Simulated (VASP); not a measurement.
Given:

```
TiN
1.0
    0.00000     2.12439     2.12439
    2.20937     0.00000     2.12439
    2.20937     2.12439     0.00000
Ti N
1 1
Direct
  0.00000   0.00000   0.00000
  0.50000   0.50000   0.50000
```

These are PBE GGA, VASP's PBE PAW potentials (set 64) (plane waves; VASP) values and carry that method's errors. Run with 600 eV cut-off, 14×14×14 Γ-centred mesh, first-order Methfessel-Paxton smearing of 0.10 eV, potentials Ti_sv N.

**Question.** Give the stress tensor in GPa (positive for a compressed cell).

**Answer.** 
```
-18.36    0.00    0.00
  0.00   -4.60    0.00
  0.00    0.00   -4.60
```
The pressure is its mean diagonal, -9.18 GPa.

The compound is TiN in the rock salt structure. This cell was strained or had an atom moved on purpose. The electron count is odd and the run is not spin-polarised, which forces a metal.
